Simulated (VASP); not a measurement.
Energy against volume of Be$_{2}$C (antifluorite). Level of theory: vdW-DF-cx, VASP's PBE PAW potentials (set 64) (plane waves; VASP). Run with 520 eV cut-off, 9×9×9 Γ-centred mesh, Gaussian smearing of 0.050 eV, potentials Be C.

| V (Å³/atom) | E (eV/atom) |
|---|---|
| 6.424 | -5.17414 |
| 6.629 | -5.18678 |
| 6.834 | -5.19078 |
| 7.039 | -5.18723 |

Fit these four points and predict the energy of the run at 7.244 Å³/atom.

A cubic in V^(−2/3), the third-order Birch-Murnaghan form, passes through the four points with V0 = 6.84 Å³/atom and B0 = 196 GPa, and gives -5.1771 eV/atom there. The run gave -5.1771 eV/atom, -0.0 meV/atom from the fit; all five points give B0 = 196 GPa.

The compound is Be2C in the antifluorite structure. It was relaxed first.
